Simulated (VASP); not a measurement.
A convergence study with VASP on Rb (bcc): one setting is varied, all else stays as given below, so the limit is that of these other settings. The cell's lengths are 1 % over those of the tabulated start, so it is off equilibrium.

```
Rb
1.0
   -2.85325     2.85325     2.85325
    2.85325    -2.85325     2.85325
    2.85325     2.85325    -2.85325
Rb
1
Direct
  0.00000   0.00000   0.00000
```

These are PBE GGA, VASP's PBE PAW potentials (set 64) (plane waves; VASP) values and carry that method's errors. The tightest run used: 1000 eV cut-off, 10×10×10 Γ-centred mesh, first-order Methfessel-Paxton smearing of 0.10 eV, potentials Rb_sv.

The reference is ENCUT = 1000, which took about 2 core-minutes. Costs are core time on shared hosts, one run each; read them as rough ratios.

Q: Of the settings ENCUT = 150; ENCUT = 200; ENCUT = 250; ENCUT = 300; ENCUT = 350; ENCUT = 400; ENCUT = 450; ENCUT = 500; ENCUT = 550; ENCUT = 600; ENCUT = 650; ENCUT = 700; ENCUT = 750; ENCUT = 800; ENCUT = 850; ENCUT = 1000, which is the lowest that keeps the difference from the reference in E (eV/atom) within 0.002 from there on, and what does it cost?

A: ENCUT = 200; its cost over the reference is about 1/7.
```json
[
 {"setting": "ENCUT = 150", "difference in E (eV/atom)": "0.0081", "cost over the reference": "about 1/8"},
 {"setting": "ENCUT = 200", "difference in E (eV/atom)": "0.0002", "cost over the reference": "about 1/7"},
 {"setting": "ENCUT = 250", "difference in E (eV/atom)": "0.0006", "cost over the reference": "about 1/7"},
 {"setting": "ENCUT = 300", "difference in E (eV/atom)": "0.0001", "cost over the reference": "about 1/8"},
 {"setting": "ENCUT = 350", "difference in E (eV/atom)": "0.0002", "cost over the reference": "about 1/7"},
 {"setting": "ENCUT = 400", "difference in E (eV/atom)": "0.0002", "cost over the reference": "about 1/5"},
 {"setting": "ENCUT = 450", "difference in E (eV/atom)": "0.0002", "cost over the reference": "about 1/3"},
 {"setting": "ENCUT = 500", "difference in E (eV/atom)": "0.0002", "cost over the reference": "about 1/4"},
 {"setting": "ENCUT = 550", "difference in E (eV/atom)": "0.0001", "cost over the reference": "about 1/2"},
 {"setting": "ENCUT = 600", "difference in E (eV/atom)": "0.0001", "cost over the reference": "about 1/3"},
 {"setting": "ENCUT = 650", "difference in E (eV/atom)": "0.0001", "cost over the reference": "about 1/2"},
 {"setting": "ENCUT = 700", "difference in E (eV/atom)": "0.0001", "cost over the reference": "within a factor of 2"},
 {"setting": "ENCUT = 750", "difference in E (eV/atom)": "0.0001", "cost over the reference": "within a factor of 2"},
 {"setting": "ENCUT = 800", "difference in E (eV/atom)": "0.0001", "cost over the reference": "within a factor of 2"},
 {"setting": "ENCUT = 850", "difference in E (eV/atom)": "0.0001", "cost over the reference": "within a factor of 2"},
 {"setting": "ENCUT = 1000", "difference in E (eV/atom)": "0.0000", "cost over the reference": "reference"}
]
```

Left out are rungs that failed or repeat a setting and relaxations that didn't move; long series are thinned to 24 rows.

The compound is Rb in the bcc structure. The cell was not relaxed at this level.
